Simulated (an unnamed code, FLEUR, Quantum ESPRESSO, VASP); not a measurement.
**One structure in several programs: Zn7Tc (Fm-3m, 8 atoms in the cell)**

Self-consistent single point, at a second geometry (lattice scaled by 0.98). First geometry:

```yaml
crystal:
  lattice:
    - [0.00000, 3.82291, 3.82291]
    - [3.82291, 0.00000, 3.82291]
    - [3.82291, 3.82291, 0.00000]
  atoms:
    - { symbol: Zn, position: [0.50000, 0.00000, 0.00000] }
    - { symbol: Zn, position: [0.50000, 0.00000, 0.50000] }
    - { symbol: Zn, position: [0.00000, 0.50000, 0.50000] }
    - { symbol: Zn, position: [0.00000, 0.50000, 0.00000] }
    - { symbol: Zn, position: [0.50000, 0.50000, 0.00000] }
    - { symbol: Zn, position: [0.00000, 0.00000, 0.50000] }
    - { symbol: Zn, position: [0.50000, 0.50000, 0.50000] }
    - { symbol: Tc, position: [0.00000, 0.00000, 0.00000] }
```

Shared settings, as the unnamed code writes them: kpoints.mp_grid.grid = 6 6 6; scf.occupations.method = fermi_dirac; scf.occupations.width = 0.1 eV. Potentials and cutoffs stand in the table.

```csv
code,model,ΔF from the first geometry (meV/atom),pressure (GPa),cutoff
VASP,"PBEsol, VASP's PBE PAW potentials (set 64)",12.5,6.46,300 eV
FLEUR,"PBEsol, all-electron FLAPW (FLEUR), scalar-relativistic valence",10.7,–,Kmax 4.2 1/bohr
unnamed code,"PBEsol, PAW files",9.8,6.22,500 eV
Quantum ESPRESSO,"PBEsol, PseudoDojo standard norm-conserving (PBESOL) pseudopotentials",9.3,6.16,85 Ry
```

A dash marks a value that a program does not give, or that is left out as unsure.

On the unnamed code's run: spin polarisation is off.

The spread over the programs that give each value: ΔF from the first geometry within 3.2 meV/atom; pressure within 0.30 GPa.

FLEUR treats all electrons, but the usual bases taken here (sphere radii, linearisation, local orbitals, empty states) were not tested for convergence, so the values are no reference for the others. The unnamed code's pressure is given at a fixed set of plane waves, as the other plane-wave codes print theirs; with its correction for the finite basis it is 6.26 GPa.

VASP's run is marked for a possible Pulay error in its stress at this cutoff; no cutoff test was made.

The starting cell comes from a database of computed structures (which also holds hypothetical and non-ambient phases and stackings), without a prior relaxation at this level. For this run, on top of that: lattice scaled by 0.98.

Left out of this page: Elk (unsound by tests on forces, stress, charge or solver warnings); SIESTA (not drawn, or without a comparable value).

Keys are those of the unnamed code.
